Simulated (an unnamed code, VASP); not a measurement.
# LuAlN2 in VASP and in the unnamed code

Contents of POSCAR:

```
LuAlN2
1.0
    3.0586638207      0.0000000000      0.0000000000
    0.0000000000      3.0586638207      0.0000000000
    0.0000000000      0.0000000000      4.5749309166
Al N Lu
1 2 1
Direct
    0.0000000000      0.0000000000      0.0000000000
    0.0000000000      0.0000000000      0.5000000000
    0.5000000000      0.5000000000      0.0000000000
    0.5000000000      0.5000000000      0.5000000000
```

INCAR.step1

```
SYSTEM = LuAlN2
  PREC = Accurate
  ENCUT = 520
  ISMEAR = -1
  SIGMA = 0.02
  LREAL = .FALSE.
  LASPH = .TRUE.
  NELM = 100
  NBANDS = 27
  GGA = PE
  ALGO = Normal
  EDIFF = 1E-4
  LWAVE = .TRUE.
  LCHARG = .FALSE.
```

The input INCAR.step2:

```
SYSTEM = LuAlN2
  PREC = Accurate
  ENCUT = 520
  EDIFF = 1E-7
  ISMEAR = -1
  SIGMA = 0.02
  LREAL = .FALSE.
  LASPH = .TRUE.
  NELM = 100
  ALGO = Normal
  ISIF = 2
  LWAVE = .FALSE.
  LCHARG = .TRUE.
  METAGGA = R2SCAN
  LMIXTAU = .TRUE.
  LELF = .TRUE.
  LVHAR = .TRUE.
  NBANDS = 27
  ISTART = 1
```

KPOINTS

```
regular mesh
0
G
  8 8 6
  0 0 0
```

Input for the unnamed code:

```yaml
crystal:
  lattice:
    - [3.0586638207, 0.0, 0.0]
    - [0.0, 3.0586638207, 0.0]
    - [0.0, 0.0, 4.5749309166]
  atoms:
    - { symbol: Al, position: [0.0, 0.0, 0.0] }
    - { symbol: "N", position: [0.0, 0.0, 0.5] }
    - { symbol: Lu, position: [0.5, 0.5, 0.5] }
    - { symbol: "N", position: [0.5, 0.5, 0.0] }
kpoints:
  mp_grid: { grid: [8, 8, 6] }
  band_path:
    path:
      - [0.0, 0.0, 0.0]
      - [0.0, 0.5, 0.0]
      - [0.5, 0.5, 0.0]
      - [0.0, 0.0, 0.5]
      - [0.0, 0.5, 0.5]
      - [0.5, 0.5, 0.5]
    npoints: 1
hamiltonian:
  xc: r2scan
scf:
  occupations: { method: fermi_dirac, width: 0.02 }
  n_extra_bands: 5
output:
  forces: true
  stress: true
  eigenvalues: true
```

Change from the starting cell: epitaxial_xy strain -3.5%.

Alike in both runs: task single point; functional r2SCAN; k mesh 8 × 8 × 6; occupations fermi-dirac, width 0.02 eV; no spin polarisation.

```csv
,VASP,unnamed code
version,VASP 6.6.1,unnamed code
potentials or method,"VASP PAW PBE potentials, release 64 (Al, N, Lu)","plane waves, PAW"
plane-wave cutoff (eV),520,500
valence electrons in the cell,38,38
```

```tsv
	VASP	unnamed code	unnamed code less VASP
pressure (GPa)	14.4	12.9	-1.49
largest component of the traceless stress (GPa)	13.67	12.91	-0.764
```

With one functional, cell and mesh, what is left measures potentials, basis and numerics.

Caveats: the PAW data sets were made with another functional, which shifts forces and pressure a little (VASP); spin-orbit coupling is left out, which moves the levels of the heavy elements. A k mesh can miss the band edges.
